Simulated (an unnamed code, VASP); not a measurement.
# AlGaAs2: VASP beside the unnamed code, part 2 of 2

Aim: how closely do two programs agree when they are given the same cell, functional and k mesh? The cell is generated by rule, not measured, and may not be a known phase. The cell is taken from a series of runs on this material, whose earlier steps may have relaxed, scaled, displaced or heated it; both programs get it as it stands.

VASP 6.6.1 and the unnamed code.

So far: The starting structure; the unnamed code: relaxation of cell and atoms, LDA.

## 3. VASP: relaxation of cell and atoms, LDA

Level of this step: LDA; plane waves and PAW (Ga_d, As, Al); invented cell (VASP).

The same cell, functional (in two slightly different forms) and mesh now go to VASP, with its own data sets.

Lines of VASP's logs that name or quote its potential files are left out.

Contents of INCAR:

```
SYSTEM = AlGaAs2
PREC = Accurate
ENCUT = 500
EDIFF = 1E-07
NELM = 120
ISMEAR = 0
SIGMA = 0.01
LREAL = .FALSE.
ALGO = Normal
GGA = PW92
NBANDS = 85
LORBIT = 11
LWAVE = .FALSE.
LCHARG = .FALSE.
ISIF = 3
IBRION = 2
NSW = 80
EDIFFG = -0.005
LASPH = .TRUE.
GGA_COMPAT = .FALSE.
NELMIN = 4
EFERMI = MIDGAP
KPAR = 4
```

Contents of POSCAR:

```
AlGaAs2
1.0
    3.9715500000      0.0000000000      0.0000000000
    0.0000000000      3.9715500000      0.0000000000
    0.0000000000      0.0000000000     28.0740100000
Ga As Al
5 10 5
Direct
    0.0000000000      0.0000000000      0.0009222409
    0.5000000000      0.5000000000      0.1004573269
    0.0000000000      0.0000000000      0.2000000000
    0.5000000000      0.5000000000      0.2995426731
    0.0000000000      0.0000000000      0.3990777591
    0.5000000000      0.0000000000      0.0507060445
    0.0000000000      0.5000000000      0.1502295183
    0.5000000000      0.0000000000      0.2497704817
    0.0000000000      0.5000000000      0.3492939555
    0.5000000000      0.0000000000      0.4490208203
    0.0000000000      0.5000000000      0.5493063513
    0.5000000000      0.0000000000      0.6497705529
    0.0000000000      0.5000000000      0.7502294471
    0.5000000000      0.0000000000      0.8506936487
    0.0000000000      0.5000000000      0.9509791797
    0.5000000000      0.5000000000      0.4991004491
    0.0000000000      0.0000000000      0.5995367602
    0.5000000000      0.5000000000      0.7000000000
    0.0000000000      0.0000000000      0.8004632398
    0.5000000000      0.5000000000      0.9008995509
```

Contents of KPOINTS:

```
Automatic mesh
0
Gamma
8 8 1
0 0 0
```

The projector-augmented-wave data sets are Ga_d, As and Al (LDA family, release 64).

Command:

```sh
mpirun -np 4 vasp_std
```

Numbers of over 12 decimals in the logs are rounded to 6 here.

The log of the run:

```text
[banner, memory and clock lines left out]
running    4 mpi-ranks, on    1 nodes
 distrk:  each k-point on    1 cores,    4 groups
 distr:  one band on    1 cores,    1 groups

 POSCAR found type information on POSCAR GaAsAl
 POSCAR found :  3 types and      20 ions
|                                                                             |
|               ----> ADVICE to this user running VASP <----                  |
|                                                                             |
|     You have a (more or less) 'large supercell' and for larger cells it     |
|     might be more efficient to use real-space projection operators.         |
|     Therefore, try LREAL= Auto in the INCAR file.                           |
|     Mind: For very accurate calculation, you might also keep the            |
|     reciprocal projection scheme (i.e. LREAL=.FALSE.).                      |
|                                                                             |

|                                                                             |
|               ----> ADVICE to this user running VASP <----                  |
|                                                                             |
|     You enforced a specific xc type in the INCAR file but a different       |
|     [... a line on the potential file left out ...]
|     I HOPE YOU KNOW WHAT YOU ARE DOING!                                     |
|                                                                             |

 LDA part: xc-table for (Slater(with rela. corr.)+PW92), standard interpolation
 POSCAR, INCAR and KPOINTS ok, starting setup
 FFT: planning ... GRIDC
 FFT: planning ... GRID_SOFT
 FFT: planning ... GRID
 WAVECAR not read
 entering main loop
       N       E                     dE             d eps       ncg     rms          rms(c)
DAV:   1     0.114490443687E+04    0.11449E+04   -0.50641E+04  2707   0.171E+03
DAV:   2     0.124149847028E+03   -0.10208E+04   -0.96931E+03  2846   0.478E+02
DAV:   3    -0.848793722354E+02   -0.20903E+03   -0.19546E+03  3116   0.164E+02
DAV:   4    -0.102680672652E+03   -0.17801E+02   -0.17563E+02  3203   0.472E+01
DAV:   5    -0.103483031327E+03   -0.80236E+00   -0.79924E+00  3500   0.103E+01    0.105E+01
DAV:   6    -0.101208126171E+03    0.22749E+01   -0.29655E+00  3463   0.110E+01    0.577E+00
DAV:   7    -0.100733284122E+03    0.47484E+00   -0.27513E+00  3047   0.444E+00    0.152E+00
DAV:   8    -0.100698075310E+03    0.35209E-01   -0.29151E-01  3269   0.379E+00    0.465E-01
DAV:   9    -0.100698122357E+03   -0.47047E-04   -0.28592E-02  3303   0.185E+00    0.141E-01
DAV:  10    -0.100698525408E+03   -0.40305E-03   -0.61778E-03  3320   0.579E-01    0.856E-02
DAV:  11    -0.100698664705E+03   -0.13930E-03   -0.10068E-03  3487   0.200E-01    0.478E-02
DAV:  12    -0.100698696642E+03   -0.31937E-04   -0.16785E-04  3163   0.167E-01    0.131E-02
DAV:  13    -0.100698697889E+03   -0.12468E-05   -0.33850E-05  3391   0.896E-02    0.654E-03
DAV:  14    -0.100698699327E+03   -0.14380E-05   -0.20741E-05  3934   0.303E-02    0.261E-03
DAV:  15    -0.100698699782E+03   -0.45560E-06   -0.55877E-06  2861   0.194E-02    0.123E-03
DAV:  16    -0.100698699778E+03    0.45620E-08   -0.66301E-07  2185   0.167E-02
   1 F= -.10069870E+03 E0= -.10069870E+03  d E =-.100699E+03
 curvature:   0.00 expect dE= 0.000E+00 dE for cont linesearch  0.000E+00
 trial: gam= 0.00000 g(F)=  0.354E-05 g(S)=  0.526E-02 ort = 0.000E+00 (trialstep = 0.100E+01)
 search vector abs. value=  0.526E-02
 bond charge predicted
       N       E                     dE             d eps       ncg     rms          rms(c)
DAV:   1    -0.100730229615E+03   -0.31530E-01   -0.45899E-01  3796   0.521E+00    0.990E-01
DAV:   2    -0.100707119744E+03    0.23110E-01   -0.61110E-02  3706   0.218E+00    0.469E-01
DAV:   3    -0.100700491998E+03    0.66277E-02   -0.12786E-02  3730   0.787E-01    0.807E-02
DAV:   4    -0.100700050659E+03    0.44134E-03   -0.18787E-03  3112   0.316E-01    0.486E-02
DAV:   6    -0.100699984892E+03    0.18875E-04   -0.39560E-05  3699   0.962E-02    0.152E-02
DAV:   7    -0.100699977953E+03    0.69386E-05   -0.11828E-05  3716   0.547E-02    0.349E-03
DAV:   8    -0.100699977710E+03    0.24348E-06   -0.37460E-06  3716   0.201E-02    0.188E-03
DAV:   9    -0.100699977805E+03   -0.95055E-07   -0.21197E-06  2593   0.801E-03    0.106E-03
DAV:  10    -0.100699977819E+03   -0.14494E-07   -0.24658E-07  1932   0.491E-03
   2 F= -.10069998E+03 E0= -.10069998E+03  d E =-.127804E-02
 trial-energy change:   -0.001278  1 .order   -0.001252   -0.005261    0.002756
 step:   0.6605(harm=  0.6562)  dis= 0.00013  next Energy=  -100.700445 (dE=-0.174E-02)
 bond charge predicted
       N       E                     dE             d eps       ncg     rms          rms(c)
DAV:   1    -0.100703928345E+03   -0.39505E-02   -0.52629E-02  3820   0.174E+00    0.337E-01
DAV:   2    -0.100701250495E+03    0.26779E-02   -0.71647E-03  3767   0.764E-01    0.159E-01
DAV:   3    -0.100700491022E+03    0.75947E-03   -0.14180E-03  3772   0.261E-01    0.280E-02
DAV:   4    -0.100700439341E+03    0.51681E-04   -0.21825E-04  3146   0.106E-01    0.164E-02
DAV:   5    -0.100700435066E+03    0.42754E-05   -0.17621E-05  3628   0.283E-02    0.136E-02
DAV:   6    -0.100700433057E+03    0.20087E-05   -0.43684E-06  3703   0.296E-02    0.571E-03
DAV:   7    -0.100700432123E+03    0.93424E-06   -0.13220E-06  3204   0.166E-02    0.135E-03
DAV:   8    -0.100700432082E+03    0.41051E-07   -0.31074E-07  2016   0.677E-03
   3 F= -.10070043E+03 E0= -.10070043E+03  d E =-.173230E-02
 curvature:  -0.33 expect dE=-0.234E-05 dE for cont linesearch -0.409E-06
 trial: gam= 0.01675 g(F)=  0.210E-05 g(S)=  0.503E-05 ort =-0.810E-04 (trialstep = 0.932E+00)
 search vector abs. value=  0.589E-05
 reached required accuracy - stopping structural energy minimisation
```

Hardware: 4 MPI ranks of Intel Xeon 6975P-C (Granite Rapids), shared host.

Parts of OUTCAR (step 3):

```text
ion  position               nearest neighbor table
   1  0.000  0.000  0.001-   6 2.43   6 2.43  15 2.43  15 2.43
   2  0.500  0.500  0.100-   6 2.43   6 2.43   7 2.43   7 2.43
   3  0.000  0.000  0.200-   8 2.43   8 2.43   7 2.43   7 2.43
   4  0.500  0.500  0.300-   9 2.43   9 2.43   8 2.43   8 2.43
   5  0.000  0.000  0.399-   9 2.43   9 2.43  10 2.43  10 2.43
   6  0.500  0.000  0.051-   2 2.43   2 2.43   1 2.43   1 2.43
   7  0.000  0.500  0.150-   3 2.43   3 2.43   2 2.43   2 2.43
   8  0.500  0.000  0.250-   3 2.43   3 2.43   4 2.43   4 2.43
   9  0.000  0.500  0.349-   4 2.43   4 2.43   5 2.43   5 2.43
  10  0.500  0.000  0.449-   5 2.43   5 2.43  16 2.43  16 2.43
  11  0.000  0.500  0.549-  16 2.44  16 2.44  17 2.44  17 2.44
  12  0.500  0.000  0.650-  18 2.44  18 2.44  17 2.44  17 2.44
  13  0.000  0.500  0.750-  18 2.44  18 2.44  19 2.44  19 2.44
  14  0.500  0.000  0.851-  20 2.44  20 2.44  19 2.44  19 2.44
  15  0.000  0.500  0.951-   1 2.43   1 2.43  20 2.43  20 2.43
  16  0.500  0.500  0.499-  10 2.43  10 2.43  11 2.44  11 2.44
  17  0.000  0.000  0.600-  11 2.44  11 2.44  12 2.44  12 2.44
  18  0.500  0.500  0.700-  13 2.44  13 2.44  12 2.44  12 2.44
  19  0.000  0.000  0.800-  14 2.44  14 2.44  13 2.44  13 2.44
  20  0.500  0.500  0.901-  15 2.43  15 2.43  14 2.44  14 2.44

  LATTYP: Found a simple tetragonal cell.
 ALAT       =     3.9715500000
 C/A-ratio  =     7.0687791920

 Subroutine GETGRP returns: Found  8 space group operations
 (whereof  4 operations were pure point group operations)

The static configuration has the point symmetry C_2v.
 The point group associated with its full space group is D_2d.

 Found     15 irreducible k-points:

   k-points           NKPTS =     15   k-points in BZ     NKDIM =     15   number of bands    NBANDS=     85

   dimension x,y,z NGX =    30 NGY =   30 NGZ =  210
   dimension x,y,z NGXF=    60 NGYF=   60 NGZF=  420

   ENCUT  =  500.0 eV  36.75 Ry    6.06 a.u.   7.24  7.24 51.19*2*pi/ulx,y,z

   NELECT =     130.0000    total number of electrons

 k-points in reciprocal lattice and weights: Automatic mesh
   0.00000000  0.00000000  0.00000000       0.016
   0.12500000  0.00000000  0.00000000       0.062
   0.25000000  0.00000000  0.00000000       0.062
   0.37500000  0.00000000  0.00000000       0.062
   0.50000000  0.00000000  0.00000000       0.031
   0.12500000  0.12500000  0.00000000       0.062
   0.25000000  0.12500000  0.00000000       0.125
   0.37500000  0.12500000  0.00000000       0.125
   0.50000000  0.12500000  0.00000000       0.062
[...]
0.50000000  0.37500000  0.00000000       0.062
   0.50000000  0.50000000  0.00000000       0.016

 average (electrostatic) potential at core
       1 -67.1804       2 -67.1588       3 -67.1583       4 -67.1588       5 -67.1804
       6 -53.4117       7 -53.4106       8 -53.4106       9 -53.4117      10 -53.2312
      11 -53.0802      12 -53.0812      13 -53.0812      14 -53.0802      15 -53.2312
      16 -74.3980      17 -74.4430      18 -74.4434      19 -74.4430      20 -74.3980

 E-fermi :   4.5645

 k-point     1 :       0.0000    0.0000    0.0000
  band No.  band energies     occupation
    ...
     61       3.5675      2.00000
     62       3.5675      2.00000
     63       3.9806      2.00000
     64       4.0354      2.00000
     65       4.0354      2.00000
     66       5.0937      0.00000
     67       5.1414      0.00000
     68       5.3763      0.00000
     69       5.5051      0.00000
     70       5.7785      0.00000
    ...

 k-point     2 :       0.1250    0.0000    0.0000
  band No.  band energies     occupation
    ...
     61       3.4992      2.00000
     62       3.5633      2.00000
     63       3.7026      2.00000
     64       3.7916      2.00000
     65       3.9847      2.00000
     66       5.4953      0.00000
     67       5.7227      0.00000
     68       5.8022      0.00000
     69       5.8623      0.00000
     70       6.1738      0.00000
    ...

 k-point     3 :       0.2500    0.0000    0.0000
  band No.  band energies     occupation
    ...
     61       3.3077      2.00000
     62       3.3283      2.00000
     63       3.4227      2.00000
     64       3.5067      2.00000
     65       3.7998      2.00000
     66       5.7954      0.00000
     67       5.9035      0.00000
     68       5.9294      0.00000
     69       6.1360      0.00000
     70       6.1600      0.00000
    ...

  Total        0.0012963      0.0012963     -0.0456123      0.0000000      0.0000000      0.0000000
  in kB        0.0046712      0.0046712     -0.1643619      0.0000000      0.0000000      0.0000000
  external PRESSURE =      -0.0516731 kB  Pullay stress =       0.0000000 kB

  energy-cutoff  :      500.00
  volume of cell :      444.62
      direct lattice vectors                 reciprocal lattice vectors
     3.977073286  0.000000000  0.000000000     0.251441180  0.000000000  0.000000000
     0.000000000  3.977073286  0.000000000     0.000000000  0.251441180  0.000000000
     0.000000000  0.000000000 28.110232576     0.000000000  0.000000000  0.035574234

 POSITION                                       TOTAL-FORCE (eV/Angst)
 -----------------------------------------------------------------------------------
      0.00000      0.00000      0.02598         0.000000      0.000000      0.001947
      1.98854      1.98854      2.82384         0.000000      0.000000     -0.001240
      0.00000      0.00000      5.62205         0.000000      0.000000     -0.000000
      1.98854      1.98854      8.42025         0.000000      0.000000      0.001240
      0.00000      0.00000     11.21812         0.000000      0.000000     -0.001947
      1.98854      0.00000      1.42534         0.000000      0.000000     -0.000319
      0.00000      1.98854      4.22296         0.000000      0.000000     -0.000637
      1.98854      0.00000      7.02113         0.000000      0.000000      0.000637
      0.00000      1.98854      9.81876         0.000000      0.000000      0.000319
      1.98854      0.00000     12.62197         0.000000      0.000000     -0.002366
      0.00000      1.98854     15.44114         0.000000      0.000000     -0.000145
      1.98854      0.00000     18.26522         0.000000      0.000000      0.000535
      0.00000      1.98854     21.08911         0.000000      0.000000     -0.000535
      1.98854      0.00000     23.91318         0.000000      0.000000      0.000145
      0.00000      1.98854     26.73236         0.000000      0.000000      0.002366
      1.98854      1.98854     14.02970         0.000000      0.000000     -0.003015
      0.00000      0.00000     16.85316         0.000000      0.000000      0.000948
      1.98854      1.98854     19.67716         0.000000      0.000000     -0.000000
      0.00000      0.00000     22.50116         0.000000      0.000000     -0.000948
      1.98854      1.98854     25.32463         0.000000      0.000000      0.003015
 -----------------------------------------------------------------------------------
    total drift:                                0.000000      0.000000     -0.000000

  FREE ENERGIE OF THE ION-ELECTRON SYSTEM (eV)
  ---------------------------------------------------
  free  energy   TOTEN  =      -100.7004320820 eV

  energy  without entropy=     -100.7004320820  energy(sigma->0) =     -100.70043208

 reached required accuracy - stopping structural energy minimisation

 total charge
# of ion       s       p       d       tot
------------------------------------------
    1        0.892   0.822   9.997  11.711
    2        0.895   0.827   9.997  11.719
    3        0.895   0.827   9.997  11.718
    4        0.895   0.827   9.997  11.719
    5        0.892   0.822   9.997  11.711
    6        1.216   1.609   0.033   2.858
    7        1.217   1.609   0.033   2.858
    8        1.217   1.609   0.033   2.858
    9        1.216   1.609   0.033   2.858
   10        1.209   1.656   0.029   2.894
   11        1.203   1.701   0.025   2.928
   12        1.202   1.701   0.025   2.928
   13        1.202   1.701   0.025   2.928
   14        1.203   1.701   0.025   2.928
   15        1.209   1.656   0.029   2.894
   16        0.413   0.382   0.000   0.796
   17        0.412   0.380   0.000   0.792
   18        0.412   0.380   0.000   0.792
   19        0.412   0.380   0.000   0.792
   20        0.413   0.382   0.000   0.796
--------------------------------------------------
tot         18.624  22.582  50.273  91.479

[... 3 further parts left out ...]
```

CONTCAR:

```
AlGaAs2
   1.00000000000000
     3.9770732855995043    0.0000000000000000    0.0000000000000000
     0.0000000000000000    3.9770732855995043    0.0000000000000000
     0.0000000000000000    0.0000000000000000   28.1102325756907732
  Ga              As              Al
     5    10     5
Direct
     0.0000000000000000    0.0000000000000000    0.0009240911182066
     0.5000000000000000    0.5000000000000000    0.1004560888581014
     0.0000000000000000    0.0000000000000000    0.2000000000000028
     0.5000000000000000    0.5000000000000000    0.2995439111418972
     0.0000000000000000    0.0000000000000000    0.3990759088817991
     0.5000000000000000    0.0000000000000000    0.0507053034070497
     0.0000000000000000    0.5000000000000000    0.1502287127993353
     0.5000000000000000    0.0000000000000000    0.2497712872006633
     0.0000000000000000    0.5000000000000000    0.3492946965929489
     0.5000000000000000    0.0000000000000000    0.4490168964767998
     0.0000000000000000    0.5000000000000000    0.5493067897307844
     0.5000000000000000    0.0000000000000000    0.6497710668098434
     0.0000000000000000    0.5000000000000000    0.7502289331901552
     0.5000000000000000    0.0000000000000000    0.8506932102692142
     0.0000000000000000    0.5000000000000000    0.9509831035231988
     0.5000000000000000    0.5000000000000000    0.4990957006065529
     0.0000000000000000    0.0000000000000000    0.5995384161999679
     0.5000000000000000    0.5000000000000000    0.7000000000000028
     0.0000000000000000    0.0000000000000000    0.8004615838000377
     0.5000000000000000    0.5000000000000000    0.9009042993934457
```

The run keeps the 8 symmetry operations of its start, so it cannot find a distortion of lower symmetry.

## 4. Comparison

Known differences besides the potentials themselves: fixed occupations in the unnamed code, narrow Gaussian smearing in VASP; the data sets hold 230 valence electrons in the unnamed code (on its PAW soft_1 files) and 130 in VASP; the cutoff is 420 eV in the unnamed code and 500 eV in VASP; VASP's log shows a relativistic correction to its local exchange, the unnamed code's none. Total energies have different zeros and are not compared.

The two programs side by side:

```
                                         quantity  unnamed   VASP  difference
                                      volume (Å³)  442.85  444.62     -0.40 %
edge a after relaxation, in the typed setting (Å)   3.972   3.977     -0.12 %
edge c after relaxation, in the typed setting (Å)  28.065  28.110     -0.16 %
```

## 5. Outcome

```yaml
difference_in_volume_relaxation_of_cell_and_atoms_lda: -0.40 %
```

What this shows: The difference in volume is -0.40 % (relaxation of cell and atoms, LDA), within the 1.2 % picked in this series as the mark of a large difference, as far as the stopping tolerances let one tell. The data sets hold unlike numbers of valence electrons (230 in the unnamed code and 130 in VASP), so part of the differences may come from the potentials. 1 further pair of this series is not shown here. How closely two codes agree says nothing of how well the functional describes the real material.

[Lines on the potential files, build, host, timing and source positions are cut from VASP's logs without a mark.]

[Logs are printed without paths, hosts, clocks, repeated set-up lines and the standing remarks that a program may print on its own settings, such as how far it seeks lower states.]

[Hosts, paths, dates, database ids (printed as entryN), source tags and the programs' standing remarks are cut or masked in the printed files.]

[VASP runs that did not converge can be left out without a line of their own.]
